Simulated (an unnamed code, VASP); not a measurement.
## HfW9 in two plane-wave programs

Aim: how closely do two programs agree when they are given the same cell, functional and k mesh?

Main program and level: unnamed code; plane waves, with VASP 6.6.1 beside it; single point at PBEsol.

**1. The starting structure**

The cell holds 20 atoms: 2 Hf and 18 W. Cell: a = 6.340 Å, b = 5.491 Å, c = 22.966 Å, α = 90.0°, β = 90.0°, γ = 54.7°. It derives from W. As first built, before any earlier steps moved the atoms (in the runner's words): kind: overlayer; added: Hf; how: quarter in the top layer, both faces;. Regions: layer 1, 4 atoms (3 W and 1 Hf); layer 2, 4 atoms (4 W); layer 3, 4 atoms (4 W); other layers, 8 atoms (7 W and 1 Hf). Vacuum lies along c.

**2. The unnamed code: single point, PBEsol**

The unnamed code runs on its default PAW (the set named soft_2) files.

A single point gives forces, pressure and levels at one fixed geometry, so differences don't come from the geometry; what else differs is listed under the comparison.

Contents of input.yaml:

```yaml
crystal:
  lattice:
    - [6.34, 0.0, 0.0]
    - [3.17, 4.4830569927, 0.0]
    - [0.0, 0.0, 22.9661139854]
  atoms:
    - { symbol: Hf, position: [0.0, 0.0, 0.702427677] }
    - { symbol: Hf, position: [0.0, 0.0, 0.297572323] }
    - { symbol: W, position: [0.5, 0.0, 0.687419175] }
    - { symbol: W, position: [0.0, 0.5, 0.688120556] }
    - { symbol: W, position: [0.5, 0.5, 0.688120556] }
    - { symbol: W, position: [0.7544174564, 0.4911650871, 0.596958229] }
    - { symbol: W, position: [0.2455825436, 0.5088349129, 0.596958229] }
    - { symbol: W, position: [0.7489008457, 0.0, 0.5953683832] }
    - { symbol: W, position: [0.2510991543, 0.0, 0.5953683832] }
    - { symbol: W, position: [0.0, 0.0, 0.5] }
    - { symbol: W, position: [0.5, 0.0, 0.5] }
    - { symbol: W, position: [0.0, 0.5, 0.5] }
    - { symbol: W, position: [0.5, 0.5, 0.5] }
    - { symbol: W, position: [0.7544174564, 0.4911650871, 0.403041771] }
    - { symbol: W, position: [0.2455825436, 0.5088349129, 0.403041771] }
    - { symbol: W, position: [0.7489008457, 0.0, 0.4046316168] }
    - { symbol: W, position: [0.2510991543, 0.0, 0.4046316168] }
    - { symbol: W, position: [0.5, 0.0, 0.312580825] }
    - { symbol: W, position: [0.0, 0.5, 0.311879444] }
    - { symbol: W, position: [0.5, 0.5, 0.311879444] }
hamiltonian:
  xc: pbesol
  pseudopotentials: { kind: paw }
kpoints:
  mp_grid: { grid: [5, 5, 1] }
scf:
  occupations: { method: gaussian, width: 0.1 }
  n_extra_bands: 9
output:
  forces: true
  eigenvalues: true
```

Run with:

```bash
$ dft run input.yaml --threads 8 --pin off --max-ram 18432MiB --backend cpu --events-out ev --progress --plain --runs-dir out
```

Numbers of over 12 decimals in the logs are rounded to 6 here.

Log:

```text
scf.n_extra_bands = 9 over 152 filled bands (N_el = 304.0): the run solves 161 bands
Engine: dft, aarch64-unknown-linux-gnu
Pseudopotentials: kind: paw
Pseudopotential: Hf, paw, valence charge 26, recommended cutoff 420 eV (normal), Hf.paw
Pseudopotential: W, paw, valence charge 14, recommended cutoff 420 eV (normal), W.paw
Functional definition: PBEsol
  exchange = pbesol_x
  correlation = pbesol_c
Crystal: 20 atoms, lattice volume = 652.756 Å³
Basis set: ecut = 420 eV, 12717 PW (Γ), exchange–correlation on 90×80×320 points (8 copies of the dense FFT grid, shifted against one another)
Bands: 161, of which v1, the nominal top of the filled ones, is band 152 counted from 1 (151 counted from 0)
Symmetry: 8 space group operations
Space group: Cmmm (ITA 65), of the structure as read, at distance tolerance 8.7e-5 Å
k-points: 9 of 25
Non-local potential: Hf, projectors of the file, l = 0: 3, l = 1: 2, l = 2: 2, l = 3: 3
Non-local potential: W, projectors of the file, l = 0: 3, l = 1: 2, l = 2: 2, l = 3: 1
PAW form: soft (Blöchl's): semilocal exchange-correlation on the pseudo side does not see the compensation charge
PAW frozen core: Hf, regenerated for the run's functional, and the local potential with it (the file was generated under x = pbe(κ = 0.804, μ = 0.219515), c = pbe(β = 0.066725))
PAW frozen core: W, regenerated for the run's functional, and the local potential with it (the file was generated under x = pbe(κ = 0.804, μ = 0.219515), c = pbe(β = 0.066725))
PAW one-centre angular grid: Hf, 590 points (default); XC on 64 Gauss nodes
PAW one-centre angular grid: W, 590 points (default); XC on 64 Gauss nodes
Initial density: superposition of atomic densities (neutral atoms: chi_scale 0, normalization atom), corrected by the library's trained network
Initial wavefunctions: pseudopotential atomic-orbital guess
Functional: x = pbesol(κ = 0.804, μ = 0.123457), c = pbesol(β = 0.046)
SCF iter   1: F=—  HF=-215803.532650 eV  |F-HF|=—  |Δ(HF+E_count)|=         —  Δρ=5.51e-3  dr2=8.40e-1  ethr=1.77e-3  ⟨swp⟩=8.8  Hψ=7333  notcnv=0
preconditioner: auto → LDOS  [metal: Δε(μ)=0.018 eV  Ē_g=5.438 eV  σ=0.100 eV  W_gap=0.10  n_scr=144 (ndim 8)  ℏωp=17.4 eV  f_vac=0.449  D(μ)=19.52/eV (n_scr^D=124)  β→1.0]
SCF iter   2: F=—  HF=-215803.497622 eV  |F-HF|=—  |Δ(HF+E_count)|=   3.50e-2  Δρ=2.43e-3  dr2=6.53e-2  ethr=2.76e-4  ⟨swp⟩=2.0  Hψ=2096  notcnv=0  defer=5
SCF iter   3: F=—  HF=-215803.492540 eV  |F-HF|=—  |Δ(HF+E_count)|=   5.08e-3  Δρ=1.15e-3  dr2=2.39e-2  ethr=2.15e-5  ⟨swp⟩=2.7  Hψ=2295  notcnv=0  defer=5
SCF iter   4: F=—  HF=-215803.490191 eV  |F-HF|=—  |Δ(HF+E_count)|=   2.35e-3  Δρ=2.86e-4  dr2=1.62e-3  ethr=7.86e-6  ⟨swp⟩=2.3  Hψ=1930  notcnv=0  defer=5
SCF iter   5: F=—  HF=-215803.490108 eV  |F-HF|=—  |Δ(HF+E_count)|=   8.36e-5  Δρ=8.94e-5  dr2=1.26e-4  ethr=5.33e-7  ⟨swp⟩=2.4  Hψ=2194  notcnv=0  defer=5
SCF iter   6: F=—  HF=-215803.490105 eV  |F-HF|=—  |Δ(HF+E_count)|=   2.51e-6  Δρ=3.65e-5  dr2=1.35e-5  ethr=4.16e-8  ⟨swp⟩=2.9  Hψ=2922  notcnv=0  defer=5
SCF iter   7: F=—  HF=-215803.490275 eV  |F-HF|=—  |Δ(HF+E_count)|=   1.70e-4  Δρ=1.55e-5  dr2=2.81e-6  ethr=4.43e-9  ⟨swp⟩=2.8  Hψ=2985  notcnv=0  defer=3
SCF iter   8: F=—  HF=-215803.490276 eV  |F-HF|=—  |Δ(HF+E_count)|=   5.14e-7  Δρ=4.61e-6  dr2=1.32e-7  ethr=9.23e-10  ⟨swp⟩=2.8  Hψ=2259  notcnv=0  defer=3
SCF iter   9: F=-215803.490276 eV  HF=-215803.490276 eV  |F-HF|=3.02e-8  |Δ(HF+E_count)|=   1.08e-7  Δρ=1.53e-6  dr2=3.98e-8  ethr=3.29e-11  ⟨swp⟩=12.0  Hψ=6423  notcnv=0
SCF 1 converged in 9 iterations: F = -215803.490276 eV  dr2 = 3.98e-8
  greatest PAW one-centre occupation: 1.000 electrons in one spin orbital (limit 2), on the W atom at site 17 (counted from 0), in its partial waves of l = 0
SCF converged after 9 iterations
Free energy (F): -215803.490276 eV
Harris-Foulkes:  -215803.490276 eV  (|F-HF|=3.02e-8)
Internal energy: -215803.394135 eV  (E = F + TS)
E sigma→0 (E₀):  -215803.442206 eV
Entropy (-TS):   -0.096141 eV (-4.807 meV/atom)
Fermi energy:    8.923469 eV
--- Per-component energies (eV) ---
  E_band       = -5351.086709
  E_kinetic    = 8952.139199
  E_local      = -308674.109572  (includes V_loc(G=0)·N_el)
  E_nonlocal   = -2407.834657
  E_hartree    = 150525.148956
  E_xc         = -5361.242352
  E_vxc        = -4816.900095  (∫ρ·V_xc dr)
  E_paw        = -165467.218939  (= ΣΔE_a)
  E_vpaw       = 545.299720  (= ΣTr[D̂ρ^β])
  E_aug_tail   = -0.001115  (compensation charges beyond the density's cutoff)
  E_ewald      = 106623.229903
  E_core_change = 6.494442  (= ΣΔE_core)
  E_smearing   = -0.096141  (= −TS)
  E_closure    = -0.000000  (closes the sum)
  Σ components = -215803.490276   (vs F -215803.490276, Δ=0.00e0)
--- Forces (eV/Å), atoms counted from 1 ---
  atom   1  Hf     0.00000000     0.00000000    -0.06494924
  atom   2  Hf    -0.00000000    -0.00000000     0.06494924
  atom   3  W     -0.00000000     0.00000000     0.43016906
  atom   4  W     -0.00000000    -0.00000000     0.20332008
  atom   5  W     -0.00000000     0.00000000     0.20332008
  atom   6  W      0.00000000     0.17556325    -0.12279694
  atom   7  W      0.00000000    -0.17556325    -0.12279694
  atom   8  W      0.03837843    -0.00000000     0.03091407
  atom   9  W     -0.03837843     0.00000000     0.03091407
  atom  10  W      0.00000000     0.00000000     0.00000000
  atom  11  W     -0.00000000     0.00000000     0.00000000
  atom  12  W      0.00000000     0.00000000     0.00000000
  atom  13  W      0.00000000     0.00000000     0.00000000
  atom  14  W     -0.00000000     0.17556325     0.12279694
  atom  15  W     -0.00000000    -0.17556325     0.12279694
  atom  16  W      0.03837843    -0.00000000    -0.03091407
  atom  17  W     -0.03837843     0.00000000    -0.03091407
  atom  18  W      0.00000000    -0.00000000    -0.43016906
  atom  19  W      0.00000000     0.00000000    -0.20332008
  atom  20  W      0.00000000    -0.00000000    -0.20332008
  max |Σ_I F_I| component: 2.78e-17 eV/Å
--- Band table (eV; the first three rows and the last of 9) ---
  k-point 0: bands = [... 148 lower, 9.2099, 9.5651, 9.5898, 9.6413, 9.7164, 10.0246, 10.1530, 10.2202, ... 5 higher]
  k-point 1: bands = [... 148 lower, 8.9665, 8.9978, 9.0353, 9.0795, 9.3287, 9.3966, 9.5035, 9.5432, ... 5 higher]
  k-point 2: bands = [... 148 lower, 8.2744, 8.4072, 8.5275, 8.5387, 8.5726, 8.9244, 8.9952, 9.0042, ... 5 higher]
  k-point 8: bands = [... 148 lower, 7.8972, 8.1117, 8.2047, 8.3972, 8.9024, 8.9310, 9.3489, 9.3747, ... 5 higher]
```

Run time: 18 s. Hardware: 8 threads of Arm Neoverse N1, shared host; peak memory 4.3 GiB; 2.3 min of CPU time.

(Part 1 of 2 ends here.)

[Lines on the potential files, build, host, timing and source positions are cut from VASP's logs without a mark.]

[Logs are printed without paths, hosts, clocks, repeated set-up lines and the standing remarks that a program may print on its own settings, such as how far it seeks lower states.]

[Hosts, paths, dates, database ids (printed as entryN), source tags and the programs' standing remarks are cut or masked in the printed files.]
